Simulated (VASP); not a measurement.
Consider the following.

```
CELL_PARAMETERS angstrom
      1.88365    -3.20749     0.00000
      1.78825     3.15241     0.00000
      0.00000     0.00000     6.21858
ATOMIC_POSITIONS crystal
  Sn 0.00000 0.00000 0.00000
  S  0.33333 0.66667 0.23501
  S  0.66667 0.33333 0.76499
```

Level of theory: r2SCAN meta-GGA, VASP's PBE PAW potentials (set 64) (plane waves; VASP). Settings: 480 eV cut-off, 6×6×4 Γ-centred mesh, Gaussian smearing of 0.050 eV, potentials Sn_d S.

Task: Give the stress tensor in GPa (positive for a compressed cell).

Result: 
```
0.14  1.43  0.04
1.43  0.24  0.02
0.04  0.02  0.07
```
The pressure is its mean diagonal, 0.15 GPa.

The compound is SnS2 in the 1T layered structure. This cell was strained or had an atom moved on purpose.
